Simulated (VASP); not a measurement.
A VASP calculation is set up with these files.

KPOINTS:
```
Automatic mesh
0
Monkhorst-Pack
4 3 2
0 0 0
```

File POSCAR:
```
SrCl2
1
    0.0000000000     3.4900000000     3.4900000000
    3.4900000000     0.0000000000     3.4900000000
    3.4900000000     3.4900000000     0.0000000000
Sr Cl
1 2
Direct
  0.0000000000   0.0000000000   0.0000000000
  0.2500000000   0.2500000000   0.2500000000
  0.7500000000   0.7500000000   0.7500000000
```

**INCAR**
```
SYSTEM = SrCl2
PREC = Accurate
ENCUT = 400
EDIFF = 1E-6
NELM = 100
ALGO = Normal
LREAL = .FALSE.
LASPH = .TRUE.
ISMEAR = 0
SIGMA = 0.05
GGA = PE
LMAXMIX = 4
LWAVE = .FALSE.
LCHARG = .FALSE.
ISIF = 2
```

POTCAR, in this order: Sr_sv Cl (PBE.64 set). Program: vasp_std.

### Question
What happens when VASP runs on this input?

### Answer
There is a fault: the mesh has unequal divisions along equivalent axes and breaks the lattice's symmetry. The run ends without an error. Against the sound run, the energy per atom (σ→0) drops by 0.002 eV/atom; the pressure decreases by 0.03 GPa; the band gap read from the mesh's k-points rises by 0.71 eV, only because this mesh misses Γ and X, where the sound run finds the band edges.

File standard output:
```
 POSCAR found type information on POSCAR SrCl
 POSCAR found :  2 types and       3 ions
 Reading from existing POTCAR
 Reading from existing POTCAR
 LDA part: xc-table for (Slater+PW92), standard interpolation

 -----------------------------------------------------------------------------
|                                                                             |
|           W    W    AA    RRRRR   N    N  II  N    N   GGGG   !!!           |
|           W    W   A  A   R    R  NN   N  II  NN   N  G    G  !!!           |
|           W    W  A    A  R    R  N N  N  II  N N  N  G       !!!           |
|           W WW W  AAAAAA  RRRRR   N  N N  II  N  N N  G  GGG   !            |
|           WW  WW  A    A  R   R   N   NN  II  N   NN  G    G                |
|           W    W  A    A  R    R  N    N  II  N    N   GGGG   !!!           |
|                                                                             |
|     Your reciprocal lattice and k-lattice belong to different lattice       |
|     classes:                                                                |
|                                                                             |
|        The reciprocal lattice is body-centered cubic,                       |
|        whereas your k-lattice is triclinic.                                 |
|                                                                             |
|     Results are often still useful ...                                      |
|                                                                             |
 -----------------------------------------------------------------------------

 POSCAR, INCAR and KPOINTS ok, starting setup
 WAVECAR not read
 entering main loop
       N       E                     dE             d eps       ncg     rms          rms(c)
DAV:   1     0.125243998472E+03    0.12524E+03   -0.10060E+04   384   0.109E+03
DAV:   2    -0.596086216582E+01   -0.13120E+03   -0.12839E+03   520   0.221E+02
DAV:   3    -0.128432085760E+02   -0.68823E+01   -0.68765E+01   544   0.563E+01
DAV:   4    -0.130610017889E+02   -0.21779E+00   -0.21775E+00   680   0.801E+00
DAV:   5    -0.130631892199E+02   -0.21874E-02   -0.21874E-02   544   0.674E-01    0.130E+01
DAV:   6    -0.127678714234E+02    0.29532E+00   -0.77819E-01   536   0.510E+00    0.847E+00
DAV:   7    -0.127778363753E+02   -0.99650E-02   -0.45007E-01   592   0.417E+00    0.204E+00
DAV:   8    -0.127823482572E+02   -0.45119E-02   -0.63746E-02   472   0.149E+00    0.327E-01
DAV:   9    -0.127837731955E+02   -0.14249E-02   -0.25778E-03   552   0.314E-01    0.121E-01
DAV:  10    -0.127850986869E+02   -0.13255E-02   -0.11363E-03   432   0.220E-01    0.316E-02
DAV:  11    -0.127851815771E+02   -0.82890E-04   -0.10367E-04   584   0.587E-02    0.395E-02
DAV:  12    -0.127851917261E+02   -0.10149E-04   -0.14304E-05   456   0.215E-02    0.128E-02
DAV:  13    -0.127851949997E+02   -0.32736E-05   -0.82931E-06   512   0.157E-02    0.384E-03
DAV:  14    -0.127851948966E+02    0.10309E-06   -0.32255E-07   400   0.402E-03
   1 F= -.12785195E+02 E0= -.12785195E+02  d E =-.427735E-11
```

OUTCAR:
```
------------------------ aborting loop because EDIFF is reached ----------------------------------------
  FORCE on cell =-STRESS in cart. coord.  units (eV):
  Direction    XX          YY          ZZ          XY          YZ          ZX
  --------------------------------------------------------------------------------------
  Total        0.5163913      0.5163913      0.5163913      0.0000000      0.0000000      0.0000000
  in kB        9.7315770      9.7315770      9.7315770      0.0000000      0.0000000      0.0000000
  external PRESSURE =       9.7315770 kB  Pullay stress =       0.0000000 kB
  volume of cell :       85.02
      direct lattice vectors                 reciprocal lattice vectors
     0.000000000  3.490000000  3.490000000    -0.143266476  0.143266476  0.143266476
     3.490000000  0.000000000  3.490000000     0.143266476 -0.143266476  0.143266476
     3.490000000  3.490000000  0.000000000     0.143266476  0.143266476 -0.143266476
 POSITION                                       TOTAL-FORCE (eV/Angst)
 -----------------------------------------------------------------------------------
      0.00000      0.00000      0.00000        -0.000000      0.000000     -0.000000
      1.74500      1.74500      1.74500         0.000000      0.000000      0.000000
      5.23500      5.23500      5.23500         0.000000     -0.000000     -0.000000
 -----------------------------------------------------------------------------------
    total drift:                                0.000000     -0.000000      0.000000
  FREE ENERGIE OF THE ION-ELECTRON SYSTEM (eV)
  ---------------------------------------------------
  free  energy   TOTEN  =       -12.7851948966 eV

  energy  without entropy=      -12.7851948966  energy(sigma->0) =      -12.78519490
```
(Selected blocks of OUTCAR.)

To mend it, correct KPOINTS.
**KPOINTS**
```
Automatic mesh
0
Gamma
4 4 4
0 0 0
```
The mended run (PBE GGA, plane waves, VASP's PBE PAW potentials (set 64)) converges, and its OSZICAR ends with
```
   1 F= -.12780546E+02 E0= -.12780546E+02  d E =-.522586E-12
```

The compound is SrCl2 in the fluorite structure. The cell was not relaxed at this level.
